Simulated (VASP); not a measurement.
## MnAs (relaxed from the CsCl type structure, space group Pm-3m): computed properties

The numbers are results of PBEsol GGA, VASP's PBE PAW potentials (set 64) (plane waves; VASP), not measurements.

| Item | Result |
|---|---|
| space group | Pm-3m (221) |
| cell | a = b = c = 2.893 Å, α = β = γ = 90.00° |
| volume per atom | 12.11 Å^3/atom |
| band gap (over mesh and band path) | none (metal, semimetal or under 0.01 eV) |
| density | 8.90 g/cm³ |

```
MnAs
1.0
    2.89337     0.00000     0.00000
    0.00000     2.89337     0.00000
    0.00000     0.00000     2.89337
Mn As
1 1
Direct
  0.00000   0.00000   0.00000
  0.50000   0.50000   0.50000
```

The structure was generated: MnAs was put into the CsCl type type (Pm-3m), which need not be its known phase. It was relaxed first, which changed the volume by -36 %. Symmetry was kept, so distortions that lower it aren't found. The run was non-magnetic, with no moments on Mn, though real MnAs (NiAs type) is a ferromagnet. A magnetic state could be lower in energy and have a larger cell.
